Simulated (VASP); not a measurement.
Input:

```
HfO4Si
1.0
   -3.30259     3.30259     3.00581
    3.30259    -3.30259     3.00581
    3.30259     3.30259    -3.00581
Hf Si O
2 2 8
Direct
  0.00000   0.00000   0.00000
  0.75000   0.25000   0.50000
  0.25000   0.75000   0.50000
  0.50000   0.50000   0.00000
  0.13409   0.31920   0.81489
  0.06920   0.75431   0.68511
  0.50431   0.31920   0.18511
  0.06920   0.38409   0.31489
  0.61591   0.93080   0.68511
  0.68080   0.86591   0.18511
  0.24569   0.93080   0.31489
  0.68080   0.49569   0.81489
```

The numbers are results of PBE GGA, VASP's PBE PAW potentials (set 64) (plane waves; VASP), not measurements. Run with 400 eV cut-off, 5×5×5 Γ-centred mesh, Gaussian smearing of 0.010 eV, potentials Hf_pv Si O.

At this cut-off the stress carries a Pulay error, which pulls relaxed volumes low.

Question: The ions, cell shape and volume are relaxed. Predict the relaxed structure.

Answer: 
```
HfO4Si
1.0
   -3.28173     3.28173     2.98752
    3.28173    -3.28173     2.98752
    3.28173     3.28173    -2.98752
Hf Si O
2 2 8
Cartesian
  0.00000   0.00000   0.00000
  0.00000   3.28173   1.49376
  3.28173   0.00000   1.49376
  0.00000   0.00000   2.98752
  3.28173   2.06409  -1.08326
  4.49938   0.00000   0.41050
  0.00000   1.21765   1.90425
  2.06409   0.00000   0.41050
  3.28173   1.21765   2.57702
  1.21765   0.00000   4.07078
  3.28173  -1.21765   2.57702
  2.06409   3.28173   1.08326
```
Space group I4_1/amd (141), at a tolerance of 0.03 Å.

Question: How do energy and volume change from the first to the last step?

Answer: The energy (σ→0) changes by -3.4 meV/atom and the volume by -1.9 %, in 5 ionic steps.

The structure comes from a computed database's HfSiO4 entry; how it stands against other phases isn't given here. This run relaxes it. Symmetry was kept, so distortions that lower it aren't found. The run is one of a series of settings (EDIFFG = -0.01, IBRION = 2, ISIF = 3, NSW = 50 against the base run), some of them coarse on purpose.
